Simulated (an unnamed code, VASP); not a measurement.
## Sb: VASP beside the unnamed code

One calculation is typed for both programs; each brings its own data sets. How far apart do they land? The cell is taken from a series of runs on this material, whose earlier steps may have relaxed, scaled, displaced or heated it; both programs get it as it stands.

Program: the unnamed code. Level of theory: plane waves, with VASP 6.6.1 beside it; PBE. Results are calculated unless marked as measured.

## Step 1: The starting structure

The cell holds 2 atoms: 2 Sb. Cell: a = 4.000 Å, b = 4.000 Å, c = 27.080 Å, α = 90.0°, β = 90.0°, γ = 120.0°. Vacuum lies along c.

As a file:

```cif
data_structure
_symmetry_space_group_name_H-M 'P 1'
_symmetry_Int_Tables_number 1
_cell_length_a 3.9996
_cell_length_b 3.9996
_cell_length_c 27.0800
_cell_angle_alpha 90.000
_cell_angle_beta 90.000
_cell_angle_gamma 120.000
_cell_volume 375.15
loop_
_atom_site_label
_atom_site_type_symbol
_atom_site_fract_x
_atom_site_fract_y
_atom_site_fract_z
_atom_site_occupancy
Sb1 Sb 0.33333 0.66667 0.40028 1
Sb2 Sb 0.66667 0.33333 0.33828 1
```

## Step 2: unnamed code: zone-centre phonons, PBE, pair 1

The unnamed code runs on its PAW soft_1 files.

Second derivatives magnify differences that forces hide, and they need a tight electronic threshold.

Input file input.yaml:

```yaml
crystal:
  lattice:
    - [3.9995598203, 0.0, 0.0]
    - [-1.9997799102, 3.4637204084, 0.0]
    - [0.0, 0.0, 27.08]
  atoms:
    - { symbol: Sb, position: [0.3333333333, 0.6666666667, 0.4002755059] }
    - { symbol: Sb, position: [0.6666666667, 0.3333333333, 0.3382769313] }
  periodic: [true, true, false]
kpoints:
  mp_grid: { grid: [9, 9, 1] }
hamiltonian:
  xc: pbe
  pseudopotentials: { kind: paw, paw: { folder: soft_1 } }
scf:
  occupations: { method: fixed }
output:
  eigenvalues: true
phonons:
  method: dfpt
```

Run with:

```console
$ dft run input.yaml --threads 4 --pin off --max-ram 16384MiB --backend cpu --events-out ev --progress --plain --runs-dir out
```

Numbers of over 12 decimals in the logs are rounded to 6 here.

Log:

```text
Warning: crystal.symmetry: narrowed to the stabiliser of the run's FFT grids — unitary ops 12 → 6. A phonons.method: dfpt run fills in the rows of the dynamical matrix that it does not solve by its symmetry operations, which is exact only for operations that map its FFT grids onto themselves: filled in by any other, the frequencies could depend on the order in which like atoms are typed, or, by more than the grids' own error, on where the crystal sits among the grids' points. Excluded: 6 operations. The run can therefore solve more perturbations, solve them on more k-points, or both, and cost more. [rest of the remark cut]
Engine: dft, aarch64-unknown-linux-gnu
Pseudopotentials: kind: paw
Pseudopotential: Sb, paw, valence charge 15, recommended cutoff 420 eV (normal), soft_1/Sb.paw
Functional definition: PBE
  parameter kappa = 0.804
  parameter beta = 0.066725
  exchange = pbe_x(kappa = kappa, mu = beta*pi^2/3)
  correlation = pbe_c(beta = beta)
Crystal: 2 atoms, lattice volume = 375.149 Å³
Basis set: ecut = 420 eV, 7387 PW (Γ), exchange–correlation on 54×54×384 points (8 copies of the dense FFT grid, shifted against one another)
Bands: 19, of which v1, the nominal top of the filled ones, is band 15 counted from 1 (14 counted from 0)
Symmetry: 12 space group operations
k-points: 25 of 81 (irreducible under 2 space group operations, time reversal used)
Non-local potential: Sb, projectors of the file, l = 0: 2, l = 1: 2, l = 2: 2, l = 3: 1
PAW form: soft (Blöchl's): semilocal exchange-correlation on the pseudo side does not see the compensation charge
PAW one-centre angular grid: Sb, 590 points (default); XC on 64 Gauss nodes
Initial density: superposition of atomic densities (neutral atoms: chi_scale 0, normalization atom)
Initial wavefunctions: pseudopotential atomic-orbital guess
Functional: x = pbe(κ = 0.804, μ = 0.219515), c = pbe(β = 0.066725)
iter 1 solved again at ethr=8.58e-4 eV; its pass at ethr=3.10e-3 eV (dr2=2.57e-1 eV) is discarded
SCF iter   1: F=—  HF=-12968.998033 eV  |F-HF|=—  |Δ(HF+E_count)|=         —  Δρ=7.80e-3  dr2=2.62e-1  ethr=8.58e-4  ⟨swp⟩=2.2  Hψ=3462  notcnv=0  defer=40
preconditioner: auto → none  [insulator: Δε(μ)=1.082 eV  Ē_g=8.134 eV  n_scr=14 (ndim 8)  ℏωp=6.1 eV  f_vac=0.765  ε∞_Penn≈1.6]
SCF iter   2: F=—  HF=-12968.959132 eV  |F-HF|=—  |Δ(HF+E_count)|=   3.89e-2  Δρ=3.81e-3  dr2=4.13e-2  ethr=8.58e-4  ⟨swp⟩=3.0  Hψ=687  notcnv=0  defer=47
SCF iter   3: F=—  HF=-12968.959649 eV  |F-HF|=—  |Δ(HF+E_count)|=   5.17e-4  Δρ=1.21e-3  dr2=7.55e-3  ethr=1.38e-4  ⟨swp⟩=3.6  Hψ=1118  notcnv=0  defer=49
SCF iter   4: F=—  HF=-12968.958041 eV  |F-HF|=—  |Δ(HF+E_count)|=   1.61e-3  Δρ=3.28e-4  dr2=1.55e-4  ethr=2.52e-5  ⟨swp⟩=5.0  Hψ=1129  notcnv=0  defer=49
SCF iter   5: F=—  HF=-12968.958082 eV  |F-HF|=—  |Δ(HF+E_count)|=   4.18e-5  Δρ=5.53e-5  dr2=8.35e-6  ethr=5.16e-7  ⟨swp⟩=3.6  Hψ=1077  notcnv=0  defer=48
SCF iter   6: F=—  HF=-12968.958081 eV  |F-HF|=—  |Δ(HF+E_count)|=   8.90e-7  Δρ=7.73e-6  dr2=1.98e-7  ethr=2.78e-8  ⟨swp⟩=3.2  Hψ=1040  notcnv=0  defer=48
SCF iter   7: F=—  HF=-12968.958118 eV  |F-HF|=—  |Δ(HF+E_count)|=   3.68e-5  Δρ=1.38e-6  dr2=3.70e-9  ethr=6.62e-10  ⟨swp⟩=3.6  Hψ=1057  notcnv=0  defer=47
SCF iter   8: F=—  HF=-12968.958118 eV  |F-HF|=—  |Δ(HF+E_count)|=   3.50e-9  Δρ=2.61e-7  dr2=2.67e-10  ethr=1.23e-11  ⟨swp⟩=3.2  Hψ=1022  notcnv=0  defer=47
SCF iter   9: F=-12968.958118 eV  HF=-12968.958118 eV  |F-HF|=3.64e-11  |Δ(HF+E_count)|=  1.58e-10  Δρ=3.54e-8  dr2=4.20e-12  ethr=1.00e-12  ⟨swp⟩=21.6  Hψ=4964  notcnv=0
SCF 1 converged in 9 iterations: F = -12968.958118 eV  dr2 = 4.20e-12
  greatest PAW one-centre occupation: 0.996 electrons in one spin orbital (limit 2), on the Sb atom at site 1 (counted from 0), in its partial waves of l = 2
DFPT response loops at Γ: preconditioner auto → none (the input reference at scf.mixing.eps_inf says where Resta's filter doesn't serve); β = 0.50; Broyden in place of MSR1
SCF converged after 9 iterations
Free energy (F): -12968.958118 eV
Harris-Foulkes:  -12968.958118 eV  (|F-HF|=3.64e-11)
Internal energy: -12968.958118 eV  (E = F + TS)
E sigma→0 (E₀):  -12968.958118 eV
Fermi energy:    -4.457435 eV
--- Per-component energies (eV) ---
  E_band       = -756.447536
  E_kinetic    = 324.890436
  E_local      = -36435.873220  (includes V_loc(G=0)·N_el)
  E_nonlocal   = 779.619940
  E_hartree    = 17734.735780
  E_xc         = -196.858899
  E_vxc        = -180.259445  (∫ρ·V_xc dr)
  E_paw        = -9087.355456  (= ΣΔE_a)
  E_vpaw       = -714.297262  (= ΣTr[D̂ρ^β])
  E_aug_tail   = 0.000271  (compensation charges beyond the density's cutoff)
  E_ewald      = 13911.883030
  E_smearing   = -0.000000  (= −TS)
  E_closure    = -0.000000  (closes the sum)
  Σ components = -12968.958118   (vs F -12968.958118, Δ=0.00e0)
--- Band table (eV; the first three rows and the last of 25) ---
  k-point 0: bands = [... 11 lower, -11.2537, -5.6318, -4.4574, -4.4574, -2.7066, -1.7055, -1.7055, -0.5371]
  k-point 1: bands = [... 11 lower, -11.2200, -5.6527, -5.5564, -4.7786, -2.4005, -1.5673 (-1.5673°), -1.4299, -0.3051]
  k-point 2: bands = [... 11 lower, -11.2285, -7.1574, -5.4397, -5.3734, -3.1990, -1.0871 (-1.0871°), -1.0524, -0.0223]
  k-point 24: bands = [... 11 lower, -11.8704, -7.5963, -7.4797, -5.6671, -2.5330, -2.3414, -0.6435, 1.1384]
  ° read free of the cell's end (the report's vacuum.weakly_bound_levels)
--- Phonons (Γ-DFPT): 4 representative perturbations + reference, on 25 of 81 k-points (Σ response iterations 17) ---
  ASR residual: 1.119e-4 → 0.000e0 eV/Å²; symmetrization residual: 3.482e-5 eV/Å²
  The last average, over the group as it would stand without the narrowing to the FFT grids, took up to 1.776e-15 eV/Å² of the zone centre's force constants
  ASR residual per site (eV/Å²): 4.92e-5 1.12e-4
  Γ frequencies (cm⁻¹): 0.00 0.00 0.00 163.29 163.29 206.25
  non-analytic LO–TO correction: not included (Born effective charges unavailable; polar crystals: no LO–TO splitting at Γ)
```

Run time: 29 s. Hardware: 4 threads of Arm Neoverse V1, shared host; peak memory 1 GiB.

Reading the cycles: dr2 is the Hartree energy of the density residual (eV), the measure of convergence; HF is the Harris–Foulkes estimate of the energy, which meets the free energy F at convergence.

## Step 3: VASP: zone-centre phonons, PBE, pair 1

The same cell, functional and mesh now go to VASP, with its own data sets.

Lines of VASP's logs that name or quote its potential files are left out.

Input file INCAR:

```
SYSTEM = Sb
PREC = Accurate
ENCUT = 500
EDIFF = 1E-08
NELM = 120
ISMEAR = 0
SIGMA = 0.01
LREAL = .FALSE.
ALGO = Normal
GGA = PE
NBANDS = 11
LORBIT = 11
LWAVE = .FALSE.
LCHARG = .FALSE.
ISIF = 2
IBRION = 8
LASPH = .TRUE.
GGA_COMPAT = .FALSE.
EFERMI = MIDGAP
NELMDL = -8
KPAR = 2
```

Input file POSCAR:

```
Sb
1.0
    3.9995598203      0.0000000000      0.0000000000
   -1.9997799102      3.4637204084      0.0000000000
    0.0000000000      0.0000000000     27.0800000000
Sb
2
Direct
    0.3333333334      0.6666666668      0.4002755059
    0.6666666668      0.3333333334      0.3382769313
```

Input file KPOINTS:

```
Automatic mesh
0
Gamma
9 9 1
0 0 0
```

Potentials, in the order of the species: Sb (PBE family, release 64).

Run with:

```console
$ mpirun -np 2 vasp_std
```

Log:

```text
[banner, memory and clock lines left out]
running    2 mpi-ranks, on    1 nodes
 distrk:  each k-point on    1 cores,    2 groups
 distr:  one band on    1 cores,    1 groups

 POSCAR found type information on POSCAR Sb
 POSCAR found :  1 types and       2 ions
 LDA part: xc-table for (Slater+PW92), standard interpolation
 POSCAR, INCAR and KPOINTS ok, starting setup
 FFT: planning ... GRIDC
 FFT: planning ... GRID_SOFT
 FFT: planning ... GRID
 WAVECAR not read
 entering main loop
       N       E                     dE             d eps       ncg     rms          rms(c)
DAV:   1     0.543297505266E+02    0.54330E+02   -0.24568E+03   264   0.536E+02
DAV:   2    -0.309101463941E+01   -0.57421E+02   -0.51832E+02   397   0.853E+01
DAV:   3    -0.804236898787E+01   -0.49514E+01   -0.49388E+01   350   0.327E+01
DAV:   4    -0.812279571576E+01   -0.80427E-01   -0.80413E-01   351   0.544E+00
DAV:   5    -0.812562743626E+01   -0.28317E-02   -0.28317E-02   367   0.114E+00
DAV:   6    -0.812575586019E+01   -0.12842E-03   -0.12842E-03   361   0.175E-01
DAV:   7    -0.812575906675E+01   -0.32066E-05   -0.32065E-05   381   0.258E-02
DAV:   8    -0.812575926856E+01   -0.20181E-06   -0.20169E-06   369   0.520E-03    0.307E+00
DAV:   9    -0.809396684324E+01    0.31792E-01   -0.17163E-02   297   0.649E-01    0.189E+00
DAV:  10    -0.807262098544E+01    0.21346E-01   -0.45668E-02   314   0.106E+00    0.104E-01
DAV:  11    -0.807244452021E+01    0.17647E-03   -0.22870E-03   320   0.271E-01    0.383E-02
DAV:  12    -0.807223760544E+01    0.20691E-03   -0.22127E-04   389   0.804E-02    0.212E-02
DAV:  13    -0.807216267679E+01    0.74929E-04   -0.13472E-04   307   0.446E-02    0.122E-02
DAV:  14    -0.807222245288E+01   -0.59776E-04   -0.61707E-05   294   0.287E-02    0.102E-02
[...]
DAV:  18    -0.807248001468E+01   -0.23506E-04   -0.17636E-06   348   0.345E-03    0.529E-04
DAV:  19    -0.807248399457E+01   -0.39799E-05   -0.41800E-08   364   0.667E-04    0.313E-04
DAV:  20    -0.807249148323E+01   -0.74887E-05   -0.28398E-07   273   0.121E-03    0.109E-04
DAV:  21    -0.807249253349E+01   -0.10503E-05   -0.15933E-08   375   0.324E-04    0.780E-05
DAV:  22    -0.807249316029E+01   -0.62680E-06   -0.12734E-08   315   0.261E-04    0.184E-05
DAV:  23    -0.807249328269E+01   -0.12240E-06   -0.12055E-09   364   0.999E-05    0.890E-06
DAV:  24    -0.807249330418E+01   -0.21494E-07    0.60865E-10   299   0.280E-05    0.214E-06
DAV:  25    -0.807249331001E+01   -0.58257E-08    0.70698E-10   253   0.121E-05
   1 F= -.80724933E+01 E0= -.80724933E+01  d E =0.000000E+00
 Linear response reoptimize wavefunctions to high precision
DAV:   1    -0.807249331083E+01   -0.81957E-09    0.72984E-10   298   0.506E-06
DAV:   2    -0.807249331077E+01    0.59799E-10    0.73094E-10   227   0.100E-06
 Linear response DOF=           2
 Linear response progress:
  Degree of freedom:   1/  2
       N       E                     dE             d eps       ncg     rms          rms(c)
RMM:   1    -0.232550855617E-01   -0.23255E-01    0.18952E-02  1920   0.113E+00
RMM:   2    -0.227189371061E-01    0.53615E-03   -0.16431E-03  1431   0.238E-01    0.476E-02
RMM:   3    -0.226967592619E-01    0.22178E-04   -0.70464E-05  1416   0.528E-02    0.268E-02
RMM:   4    -0.226738530689E-01    0.22906E-04   -0.12170E-05  1507   0.224E-02    0.459E-03
RMM:   5    -0.226707496310E-01    0.31034E-05   -0.54874E-07  1560   0.656E-03    0.160E-03
RMM:   6    -0.226675405549E-01    0.32091E-05    0.39491E-07  1613   0.201E-03    0.335E-04
RMM:   7    -0.226669731153E-01    0.56744E-06    0.61197E-08  1684   0.613E-04    0.154E-04
RMM:   8    -0.226666055513E-01    0.36756E-06   -0.97633E-09  1632   0.259E-04    0.203E-05
RMM:   9    -0.226666685995E-01   -0.63048E-07   -0.30029E-09  1729   0.729E-05    0.126E-05
RMM:  10    -0.226666830891E-01   -0.14490E-07    0.22081E-09  1629   0.347E-05    0.165E-06
RMM:  11    -0.226666836907E-01   -0.60168E-09   -0.28092E-10  1785   0.978E-06    0.950E-07
 first order change of Fermi-energy  -0.96717E+00
 force on displaced ion       1 direction 1 :  -6.123  -0.001  -0.000
 Linear response progress:
  Degree of freedom:   2/  2
       N       E                     dE             d eps       ncg     rms          rms(c)
RMM:   1    -0.440106579482E-01   -0.44011E-01    0.26735E-02   517   0.115E+00
RMM:   2    -0.432402935358E-01    0.77036E-03   -0.17279E-03   439   0.241E-01    0.778E-02
RMM:   3    -0.429672054403E-01    0.27309E-03   -0.18077E-04   480   0.706E-02    0.450E-02
RMM:   4    -0.427605527739E-01    0.20665E-03   -0.14645E-04   484   0.522E-02    0.141E-02
RMM:   5    -0.427473923471E-01    0.13160E-04   -0.76337E-06   488   0.150E-02    0.819E-03
RMM:   6    -0.427665400091E-01   -0.19148E-04   -0.16745E-06   498   0.692E-03    0.333E-03
RMM:   7    -0.427744734618E-01   -0.79335E-05   -0.54057E-07   492   0.343E-03    0.765E-04
RMM:   8    -0.427850522043E-01   -0.10579E-04   -0.94905E-07   513   0.307E-03    0.988E-04
RMM:   9    -0.427862921934E-01   -0.12400E-05   -0.43902E-08   503   0.608E-04    0.551E-04
RMM:  10    -0.427896060623E-01   -0.33139E-05   -0.25177E-07   496   0.116E-03    0.309E-04
RMM:  11    -0.427899983382E-01   -0.39228E-06   -0.15995E-08   517   0.291E-04    0.239E-04
RMM:  12    -0.427901460078E-01   -0.14767E-06   -0.88196E-08   530   0.553E-04    0.439E-05
RMM:  13    -0.427902355184E-01   -0.89511E-07   -0.85299E-09   529   0.161E-04    0.534E-05
RMM:  14    -0.427904457293E-01   -0.21021E-06   -0.22134E-08   533   0.252E-04    0.333E-05
RMM:  15    -0.427904480024E-01   -0.22731E-08   -0.18415E-10   512   0.495E-05    0.160E-05
 first order change of Fermi-energy   0.20122E+01
 force on displaced ion       1 direction 3 :   0.000   0.000  -9.883
 Linear response finished
```

OUTCAR, selected parts (step 3):

```text
ion  position               nearest neighbor table
   1  0.333  0.667  0.400-   2 2.85   2 2.85   2 2.85
   2  0.667  0.333  0.338-   1 2.85   1 2.85   1 2.85

  LATTYP: Found a hexagonal cell.
 ALAT       =     3.9995598203
 C/A-ratio  =     6.7707450861

 Subroutine GETGRP returns: Found 12 space group operations
 (whereof  6 operations were pure point group operations)

The static configuration has the point symmetry C_3v.
 The point group associated with its full space group is D_3d.

 Found     12 irreducible k-points:

   k-points           NKPTS =     12   k-points in BZ     NKDIM =     12   number of bands    NBANDS=     11

   dimension x,y,z NGX =    30 NGY =   30 NGZ =  200
   dimension x,y,z NGXF=    60 NGYF=   60 NGZF=  400

   ENCUT  =  500.0 eV  36.75 Ry    6.06 a.u.   7.29  7.29 49.37*2*pi/ulx,y,z

   NELECT =      10.0000    total number of electrons

 k-points in reciprocal lattice and weights: Automatic mesh
   0.00000000  0.00000000  0.00000000       0.012
   0.11111111  0.00000000  0.00000000       0.074
   0.22222222  0.00000000  0.00000000       0.074
   0.33333333 -0.00000000  0.00000000       0.074
   0.44444444  0.00000000  0.00000000       0.074
   0.11111111  0.11111111  0.00000000       0.074
   0.22222222  0.11111111  0.00000000       0.148
   0.33333333  0.11111111  0.00000000       0.148
   0.44444444  0.11111111  0.00000000       0.074
   0.22222222  0.22222222  0.00000000       0.074
   0.33333333  0.22222222  0.00000000       0.148
   0.33333333  0.33333333  0.00000000       0.025

 average (electrostatic) potential at core
       1 -95.2005       2 -95.2005

  Total        1.1682629      1.1682629      0.1458970     -0.0000000      0.0000000      0.0000000
  in kB        4.9893904      4.9893904      0.6230936     -0.0000000      0.0000000      0.0000000
  external PRESSURE =       3.5339582 kB  Pullay stress =       0.0000000 kB

  energy-cutoff  :      500.00
  volume of cell :      375.15
      direct lattice vectors                 reciprocal lattice vectors
     3.999559820  0.000000000  0.000000000     0.250027514  0.144353453  0.000000000
    -1.999779910  3.463720408  0.000000000     0.000000000  0.288706905  0.000000000
     0.000000000  0.000000000 27.080000000     0.000000000  0.000000000  0.036927622

 POSITION                                       TOTAL-FORCE (eV/Angst)
 -----------------------------------------------------------------------------------
     -0.00000      2.30915     10.83946        -0.000000      0.000000      0.088109
      1.99978      1.15457      9.16054         0.000000     -0.000000     -0.088109
 -----------------------------------------------------------------------------------
    total drift:                               -0.000000     -0.000000     -0.000001

 Eigenvectors and eigenvalues of the dynamical matrix
 ----------------------------------------------------

   1 f  =    6.298998 THz    39.577772 2PiTHz  210.111961 cm-1    26.050551 meV
             X         Y         Z           dx          dy          dz
     -0.000000  2.309147 10.839461     0.000000    0.000000   -0.707107
      1.999780  1.154573  9.160539    -0.000000    0.000000    0.707107

   2 f  =    4.958274 THz    31.153755 2PiTHz  165.390219 cm-1    20.505765 meV
             X         Y         Z           dx          dy          dz
     -0.000000  2.309147 10.839461     0.228506   -0.669167    0.000000
      1.999780  1.154573  9.160539    -0.228506    0.669167    0.000000

   3 f  =    4.958274 THz    31.153755 2PiTHz  165.390219 cm-1    20.505765 meV
             X         Y         Z           dx          dy          dz
     -0.000000  2.309147 10.839461     0.669167    0.228506    0.000000
      1.999780  1.154573  9.160539    -0.669167   -0.228506    0.000000

   4 f  =    0.000000 THz     0.000001 2PiTHz    0.000003 cm-1     0.000000 meV
             X         Y         Z           dx          dy          dz
     -0.000000  2.309147 10.839461    -0.672853   -0.217413   -0.000000
      1.999780  1.154573  9.160539    -0.672853   -0.217413    0.000000

   5 f  =    0.000000 THz     0.000000 2PiTHz    0.000000 cm-1     0.000000 meV
             X         Y         Z           dx          dy          dz
     -0.000000  2.309147 10.839461    -0.000000    0.000000    0.707107
      1.999780  1.154573  9.160539     0.000000    0.000000    0.707107

   6 f/i=    0.000000 THz     0.000000 2PiTHz    0.000001 cm-1     0.000000 meV
             X         Y         Z           dx          dy          dz
     -0.000000  2.309147 10.839461    -0.217413    0.672853   -0.000000
      1.999780  1.154573  9.160539    -0.217413    0.672853    0.000000

 ELASTIC MODULI CONTR FROM IONIC RELAXATION (kBar)
 Direction    XX          YY          ZZ          XY          YZ          ZX
 --------------------------------------------------------------------------------
 XX         -36.1806    -12.0683    -53.2939      0.0000    -27.9619      0.0000
 YY         -12.0683    -36.1806    -53.2939      0.0000     27.9619     -0.0000
 ZZ         -53.2939    -53.2939   -117.7325      0.0000      0.0000     -0.0000
 XY           0.0000      0.0000      0.0000    -12.0561     -0.0000    -28.9590
 YZ         -27.9619     27.9619      0.0000     -0.0000    -64.8521      0.0000
 ZX           0.0000     -0.0000     -0.0000    -28.9590      0.0000    -69.5600
 --------------------------------------------------------------------------------
```

## Step 4: Differences

Known differences besides the potentials themselves: fixed occupations in the unnamed code, narrow Gaussian smearing in VASP; the unnamed code cuts the interaction across the vacuum, VASP repeats the sheet without a dipole correction; the data sets hold 30 valence electrons in the unnamed code (on its PAW soft_1 files) and 10 in VASP; the cutoff is 420 eV in the unnamed code and 500 eV in VASP. Total energies have different zeros and are not compared.

Both answers:

```csv
quantity,unnamed code,VASP,difference
optical mode 1 to 2 (cm⁻¹),163.3,165.4,-1.27 %
optical mode 3 (cm⁻¹),206.2,210.1,-1.84 %
```

Modes are paired by rising frequency, not by their patterns, so a pair may set unlike modes beside each other; they are those without the splitting of longitudinal modes. Where the cell holds vacuum, a pressure given here is an average over it and none of the material.

(Part 1 of 2 ends here.)

[Lines on the potential files, build, host, timing and source positions are cut from VASP's logs without a mark.]

[Logs are printed without paths, hosts, clocks, repeated set-up lines and the standing remarks that a program may print on its own settings, such as how far it seeks lower states.]

[Hosts, paths, dates, database ids (printed as entryN), source tags and the programs' standing remarks are cut or masked in the printed files.]

[VASP runs that did not converge can be left out without a line of their own.]
